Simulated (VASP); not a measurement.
# CH₂O, anharmonic free energy of a molecule in internal coordinates: which settings are enough?

CH₂O, molecule in box, 4 atoms in the cell. PBE, thermodynamic integration from a harmonic reference in internal coordinates; PAW potentials C, O, H (PBE set). VASP 6.6.1.

Wanted: anharmonic free energy within 3 meV a molecule.

Temperature (K): 300; Force field (from an earlier run): trained on the fly.

POSCAR:
```
H2CO
   1.00000000000000
     7.5000000000000000    0.0000000000000000    0.0000000000000000
     0.0000000000000000    8.0000000000000000    0.0000000000000000
     0.0000000000000000    0.0000000000000000    8.0000000000000000
  C               O               H
     1     1     2
Direct
     0.4894415499319170    0.5329586346734884    0.4991511458538233
     0.5921519124813190    0.6451875794138490    0.5338250609361751
     0.3572754839042335    0.5582117247279246    0.4390398488058394
     0.5218910536825314    0.3991920611847329    0.5252839544041595
```

The series start from Coupling points: 3; Time per coupling point (ps): 10. Each series keeps the choices made before it, and each single choice may use up half of a tolerance.

## Coupling points

| Coupling points | Anharmonic free energy (meV a molecule) | Time (s) |
|---|---|---|
| 1 | 3.2 | 5.4 |
| 3 | 2.7 | 15 |
| 5 | 2.6 | 27 |
| 8 (reference) | 3.0 | 42 |

Chosen: 1, the loosest value from which every tighter one stays within half of the tolerance.

## Time per coupling point (ps)

| Time per coupling point (ps) | Anharmonic free energy (meV a molecule) | Time (s) |
|---|---|---|
| 1 | 2.9 | 1.1 |
| 3 | 2.5 | 2.3 |
| 10 | 3.2 | 5.4 |
| 40 | 2.5 | 20 |
| 150 (reference) | 2.8 | 71 |

Chosen: 1.

## All choices together

| Input | Anharmonic free energy (meV a molecule) | Time (s) |
|---|---|---|
| chosen settings | 2.9 | 1.1 |
| reference settings throughout | 2.8 | 646 |

The tolerance is met.

## The input

INCAR:
```
PREC     = Normal         # precision mode
ENCUT    = 400            # plane-wave cutoff, eV
ISYM     = 0            
ISMEAR   = 0              # smearing method
SIGMA    = 0.05           # smearing width, eV
LWAVE    = False          # write WAVECAR
LCHARG   = False          # write CHGCAR
ML_LMLFF = True         
ML_MODE  = run          
NWRITE   = 0            
IBRION   = 0              # ionic algorithm
ISIF     = 2              # what is computed and relaxed
TEBEG    = 300          
POTIM    = 0.7            # step
RANDOM_SEED= 693974 0 0   
MDALGO   = 1            
ANDERSEN_PROB= 0.014        
TILAMBDA = 0.5          
NSW      = 1430           # ionic steps
ML_OUTBLOCK= 10            
```

KPOINTS:
```
k-points
0
Gamma
  1 1 1
```

ICONST:
```
R 1 2 3
R 1 3 3
R 1 4 3
A 2 1 3 3
A 2 1 4 3
A 3 1 4 3
T 2 3 4 1 3
```

Commands:
```
cat potpaw_PBE.64/C/POTCAR potpaw_PBE.64/O/POTCAR potpaw_PBE.64/H/POTCAR > POTCAR
cp ../ML_FF ML_FF
cp ../HESSEMAT HESSEMAT
cp ../POSCAR.min POSCAR
mpirun -np 4 vasp_gam > vasp.out
```

Limits: ML_FF is the force field of an earlier training run on this subject; POSCAR.min is its relaxed minimum; HESSEMAT holds the Hessian at that minimum; the nuclei move classically; forces come from a force field fitted to DFT on this subject alone; the box is small, so the result also holds how the molecule's energy changes with its orientation towards its periodic images, which isn't anharmonicity.

The chosen input took VASP 6.6.1 1.1 s on 4 cores (Intel Xeon 6975P-C (Granite Rapids)), a shared host.
